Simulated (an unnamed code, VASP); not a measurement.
# MoS2 (2H-MoS2 monolayer) in two plane-wave programs, part 2 of 2

Wanted: the spread between two codes on one cell, functional and k mesh.

VASP 6.6.1 and the unnamed code.

So far: The starting structure; the unnamed code: band structure, PBE with D3(BJ), spin-orbit coupling; VASP: band structure, PBE with D3(BJ), spin-orbit coupling.

## (3) VASP: band structure, PBE with D3(BJ), spin-orbit coupling (continued)

Level of this step: PBE with D3(BJ), spin-orbit coupling, no spin polarisation; plane waves and PAW (Mo, S) (VASP).

Numbers of over 12 decimals in the logs are rounded to 6 here.

Parts of OUTCAR (step 3):

```text
ion  position               nearest neighbor table
   1  0.333  0.667  0.500-   2 2.40   3 2.40   2 2.40   3 2.40   2 2.40   3 2.40
   2  0.667  0.333  0.429-   1 2.40   1 2.40   1 2.40
   3  0.667  0.333  0.571-   1 2.40   1 2.40   1 2.40

  LATTYP: Found a hexagonal cell.
 ALAT       =     3.1510679983
 C/A-ratio  =     6.9817598388

 Subroutine GETGRP returns: Found 12 space group operations
 (whereof 12 operations were pure point group operations)

The static configuration has the point symmetry D_3h.

 Found     31 irreducible k-points:

   k-points           NKPTS =     31   k-points in BZ     NKDIM =     31   number of bands    NBANDS=     30

   dimension x,y,z NGX =    14 NGY =   14 NGZ =  108
   dimension x,y,z NGXF=    28 NGYF=   28 NGZF=  216

   ENCUT  =  350.0 eV  25.72 Ry    5.07 a.u.   4.81  4.81 33.56*2*pi/ulx,y,z

   NELECT =      18.0000    total number of electrons

 k-points in reciprocal lattice and weights: Automatic mesh
   0.00000000  0.00000000  0.00000000       0.007
   0.08333333  0.00000000  0.00000000       0.021
  -0.08333333  0.00000000  0.00000000       0.021
   0.16666667  0.00000000  0.00000000       0.021
  -0.16666667 -0.00000000  0.00000000       0.021
   0.25000000  0.00000000  0.00000000       0.021
  -0.25000000 -0.00000000  0.00000000       0.021
   0.33333333  0.00000000  0.00000000       0.021
  -0.33333333  0.00000000  0.00000000       0.021
[...]
-0.33333333 -0.25000000  0.00000000       0.042
   0.33333333  0.33333333  0.00000000       0.014

 dipolmoment           0.000000      0.000000     -0.000000 electrons x Angstroem

 average (electrostatic) potential at core
       1 -46.1525       2 -94.0676       3 -94.0676

 E-fermi :  -2.5273

 k-point     1 :       0.0000    0.0000    0.0000
  band No.  band energies     occupation
    ...
     14      -4.2428      1.00000
     15      -4.1568      1.00000
     16      -4.1568      1.00000
     17      -2.8891      1.00000
     18      -2.8891      1.00000
     19       0.0527      0.00000
     20       0.0527      0.00000
     21       0.1317      0.00000
     22       0.1317      0.00000
     23       0.3098      0.00000
    ...

 k-point     2 :       0.0833    0.0000    0.0000
  band No.  band energies     occupation
    ...
     14      -4.3701      1.00000
     15      -3.9234      1.00000
     16      -3.9234      1.00000
     17      -2.9316      1.00000
     18      -2.9316      1.00000
     19      -0.0631      0.00000
     20      -0.0631      0.00000
     21       0.0138      0.00000
     22       0.0138      0.00000
     23       0.1853      0.00000
    ...

 k-point     3 :      -0.0833    0.0000    0.0000
  band No.  band energies     occupation
    ...
     14      -4.3701      1.00000
     15      -3.9234      1.00000
     16      -3.9234      1.00000
     17      -2.9316      1.00000
     18      -2.9316      1.00000
     19      -0.0631      0.00000
     20      -0.0631      0.00000
     21       0.0138      0.00000
     22       0.0138      0.00000
     23       0.1853      0.00000
    ...

 Edisp (eV)   -0.95944

  Total      -0.02589    -0.02589    -0.09021    -0.00000     0.00000    -0.00000
  in kB      -0.21927    -0.21927    -0.76401    -0.00000     0.00000    -0.00000
  external pressure =       -0.40 kB  Pullay stress =        0.00 kB

  energy-cutoff  :      350.00
  volume of cell :      189.18
      direct lattice vectors                 reciprocal lattice vectors
     3.151067998  0.000000000  0.000000000     0.317352720  0.183223678  0.000000000
    -1.575533999  2.728904936  0.000000000     0.000000000  0.366447357  0.000000000
     0.000000000  0.000000000 22.000000000     0.000000000  0.000000000  0.045454545

 POSITION                                       TOTAL-FORCE (eV/Angst)
 -----------------------------------------------------------------------------------
     -0.00000      1.81927     11.00000        -0.000000      0.000000      0.000000
      1.57553      0.90963      9.43020        -0.000000      0.000000      0.005684
      1.57553      0.90963     12.56980         0.000000      0.000000     -0.005684
 -----------------------------------------------------------------------------------
    total drift:                                0.000002     -0.000002      0.000000

  FREE ENERGIE OF THE ION-ELECTRON SYSTEM (eV)
  ---------------------------------------------------
  free  energy   TOTEN  =       -22.7629319939 eV

  energy  without entropy=      -22.7629319939  energy(sigma->0) =      -22.76293199

 vacuum level on the upper side and lower side of the slab         3.013         3.013

 Spin-Orbit-Coupling matrix elements
 Ion:    1  E_soc:     -0.0271678
 Ion:    2  E_soc:     -0.0022388
 Ion:    3  E_soc:     -0.0022388

[... 3 further parts left out ...]
```

This run has no spin polarisation, so a moment on Mo, if there is one, isn't seen. The data set Mo keeps the semicore shell frozen, which is cheaper and a little less accurate.

## (4) Comparison

Known differences besides the potentials themselves: spin-orbit coupling enters by fully relativistic files in the unnamed code and inside the spheres in VASP; the data sets hold 26 valence electrons in the unnamed code (fully relativistic PAW (standard-fr) files) and 18 in VASP; the cutoff is 420 eV in the unnamed code and 350 eV in VASP (PREC = Normal). Total energies have different zeros and are not compared.

The two programs side by side:

```
                     quantity  unnamed  VASP  difference
gap over the path points (eV)   1.712  1.706      +0.006
```

Levels at points of the path, from each program's valence-band top (eV; 8 filled, then empty):

```csv
k (reciprocal lattice),unnamed code,VASP
0.000 0.000 0.000,-1.94 -1.94 -1.56 -1.56 -1.47 -1.47 -0.17 -0.17 2.73 2.73 2.81 2.81 3.00 3.00,-1.93 -1.93 -1.55 -1.55 -1.46 -1.46 -0.20 -0.20 2.75 2.75 2.83 2.83 3.00 3.00
0.038 0.000 0.000,-2.08 -2.08 -1.56 -1.56 -1.40 -1.40 -0.18 -0.18 2.71 2.71 2.82 2.82 2.94 2.94,-2.07 -2.07 -1.55 -1.55 -1.40 -1.40 -0.20 -0.20 2.73 2.73 2.84 2.84 2.94 2.94
0.077 0.000 0.000,-2.34 -2.34 -1.66 -1.66 -1.26 -1.26 -0.20 -0.20 2.63 2.63 2.74 2.74 2.89 2.89,-2.32 -2.32 -1.65 -1.65 -1.25 -1.25 -0.23 -0.23 2.65 2.65 2.74 2.74 2.89 2.89
0.154 0.000 0.000,-2.28 -2.28 -2.01 -2.01 -1.16 -1.16 -0.37 -0.37 2.28 2.28 2.55 2.55 2.66 2.66,-2.28 -2.28 -2.00 -2.00 -1.15 -1.15 -0.40 -0.40 2.28 2.28 2.56 2.56 2.66 2.66
0.192 0.000 0.000,-2.22 -2.22 -2.09 -2.09 -1.23 -1.23 -0.54 -0.54 2.13 2.13 2.51 2.51 2.64 2.64,-2.22 -2.22 -2.09 -2.09 -1.23 -1.23 -0.56 -0.56 2.13 2.13 2.51 2.51 2.64 2.64
0.269 0.000 0.000,-2.62 -2.62 -1.69 -1.69 -1.51 -1.51 -0.93 -0.93 2.10 2.10 2.30 2.30 3.01 3.01,-2.62 -2.62 -1.68 -1.68 -1.52 -1.52 -0.95 -0.95 2.08 2.08 2.29 2.29 3.00 3.00
0.308 0.000 0.000,-2.80 -2.80 -1.68 -1.68 -1.48 -1.48 -1.05 -1.05 2.17 2.17 2.25 2.25 3.23 3.23,-2.79 -2.79 -1.68 -1.68 -1.47 -1.47 -1.07 -1.07 2.15 2.15 2.24 2.24 3.24 3.24
0.346 0.000 0.000,-2.95 -2.95 -1.80 -1.80 -1.31 -1.31 -1.07 -1.07 2.19 2.19 2.33 2.33 3.45 3.45,-2.95 -2.95 -1.81 -1.81 -1.29 -1.29 -1.08 -1.08 2.17 2.17 2.31 2.31 3.46 3.46
0.423 0.000 0.000,-3.15 -3.15 -1.97 -1.97 -1.06 -1.06 -0.86 -0.86 2.24 2.24 2.62 2.62 3.74 3.74,-3.15 -3.15 -1.98 -1.98 -1.04 -1.04 -0.88 -0.88 2.20 2.20 2.59 2.59 3.79 3.79
0.462 0.000 0.000,-3.21 -3.21 -2.01 -2.01 -1.00 -1.00 -0.76 -0.76 2.27 2.27 2.74 2.74 3.81 3.81,-3.21 -3.21 -2.02 -2.02 -0.98 -0.98 -0.78 -0.78 2.22 2.22 2.70 2.70 3.87 3.87
```

At this near-relaxed geometry the largest component of a force difference is 19 meV/Å. Among the levels compared at these points, filled levels agree within 40 meV and empty ones within 58 meV.

## (5) Summary of results

```
difference in gap over the path points (band structure, PBE with D3(BJ), spin-orbit coupling) : 0.0057 eV
r.m.s. force difference (band structure, PBE with D3(BJ), spin-orbit coupling)                : 9.0 meV/Å
```

The r.m.s. force difference is 9.0 meV/Å (band structure, PBE with D3(BJ), spin-orbit coupling), within the 12 meV/Å picked in this series as the mark of a large difference. 2 further runs of this series are not shown here. Such differences can come from data sets, numerical settings and the points named under the comparisons, not from the functional's error against experiment.

Wall times of the underlying runs (SCF and bands, PBE+D3(BJ), spin-orbit, MoS2, 3 atoms, k-mesh 12×12×1), on shared hosts:

| program | cutoff | hardware | wall time |
| --- | --- | --- | --- |
| VASP | 350 eV | 4 MPI ranks of Intel Xeon 6975P-C (Granite Rapids) | not given |
| unnamed code | 420 eV | 4 threads of Arm Neoverse V1 | 25 s |

[Lines on the potential files, build, host, timing and source positions are cut from VASP's logs without a mark.]

[Logs are printed without paths, hosts, clocks, repeated set-up lines and the standing remarks that a program may print on its own settings, such as how far it seeks lower states.]

[Hosts, paths, dates, database ids (printed as entryN), source tags and the programs' standing remarks are cut or masked in the printed files.]
